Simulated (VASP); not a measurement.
Given:

```
Fe
1.0
   -1.39011     1.39011     1.39011
    1.39011    -1.39011     1.39011
    1.39011     1.39011    -1.39011
Fe
1
Direct
  0.00000   0.00000   0.00000
```
Starting moments (μB, in the order of the record's atoms Fe): 2.7.

All values below come from r2SCAN meta-GGA, VASP's PBE PAW potentials (set 64) (plane waves; VASP). Settings: 500 eV cut-off, 18×18×18 Γ-centred mesh, first-order Methfessel-Paxton smearing of 0.10 eV, potentials Fe.

Energy and stress use the plane-wave basis of the starting cell.

Problem. The ions, cell shape and volume at an external pressure of 30.0 GPa are relaxed. Predict the relaxed structure.

Solution. 
```
Fe
1.0
   -1.36303     1.36303     1.36303
    1.36303    -1.36303     1.36303
    1.36303     1.36303    -1.36303
Fe
1
Direct
  0.00000   0.00000   0.00000
```
Space group Im-3m (229), at a tolerance of 0.03 Å. The cell ends with 2.27 μB, on the sites 2.29 μB.

Problem. How do energy and volume change from the first to the last step?

Solution. The energy (σ→0) changes by +95.4 meV/atom and the volume by -5.7 %, in 4 ionic steps.

The crystal is ferromagnetic Fe held in the bcc structure, though real iron is hcp at this pressure. This run relaxes it under an external pressure of 30 GPa. Symmetry was kept, so distortions that lower it aren't found.
